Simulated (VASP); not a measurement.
Calculation: PBE GGA, VASP's PBE PAW potentials (set 64) (plane waves; VASP 6.6.1).

Input for VASP

File POSCAR:
```
TaC
4.460
  0.0000000000   0.5000000000   0.5000000000
  0.5000000000   0.0000000000   0.5000000000
  0.5000000000   0.5000000000   0.0000000000
Ta C
1 1
Cartesian
  0.0000000000   0.0000000000   0.0000000000
  0.5000000000   0.5000000000   0.5000000000
```

File KPOINTS:
```
Automatic mesh
0
Gamma
13 13 13
0 0 0
```

**INCAR**
```
SYSTEM = TaC
PREC = Accurate
ENCUT = 520
EDIFF = 1E-6
NELM = 100
ALGO = Normal
LREAL = .FALSE.
LASPH = .TRUE.
ISMEAR = 2
SIGMA = 0.5
GGA = PE
LMAXMIX = 6
LWAVE = .FALSE.
LCHARG = .FALSE.
ISIF = 2
```

POTCAR, in this order: Ta_pv C (PBE.64 set). Program: vasp_std.

Unless said otherwise, spin-orbit coupling is left out, though it shifts the bands of the heavy elements here.

Q: Predict the energy per atom (σ→0), pressure, band gap (on the k-mesh).

A: 
* **energy per atom (σ→0)**: -11.101 eV/atom
* **band gap (on the k-mesh)**: none (metal, semimetal or under 0.01 eV)
* **pressure**: 4.09 GPa

### OSZICAR
```
...
DAV:   7    -0.222260944860E+02    0.53989E-01   -0.32806E-01  2043   0.522E+00    0.588E+00
DAV:   8    -0.222019293079E+02    0.24165E-01   -0.68312E-02  1991   0.252E+00    0.403E-01
DAV:   9    -0.222006625660E+02    0.12667E-02   -0.11300E-02  2094   0.696E-01    0.199E-01
DAV:  10    -0.222004138609E+02    0.24871E-03   -0.17199E-03  2084   0.384E-01    0.290E-02
DAV:  11    -0.222004041307E+02    0.97302E-05   -0.53150E-05  2164   0.822E-02    0.185E-02
DAV:  12    -0.222004014863E+02    0.26444E-05   -0.81942E-06  2139   0.297E-02    0.841E-03
DAV:  13    -0.222004011954E+02    0.29089E-06   -0.30753E-07   996   0.702E-03
   1 F= -.22200401E+02 E0= -.22202054E+02  d E =0.661121E-02
```

The compound is TaC in the rock salt structure. The cell was not relaxed at this level. The run is one of a series of settings (ISMEAR = 2, SIGMA = 0.5 against the base run), some of them coarse on purpose. The electron count is odd and the run is not spin-polarised, which forces a metal. VASP warned that the highest band is occupied, so more bands are needed.
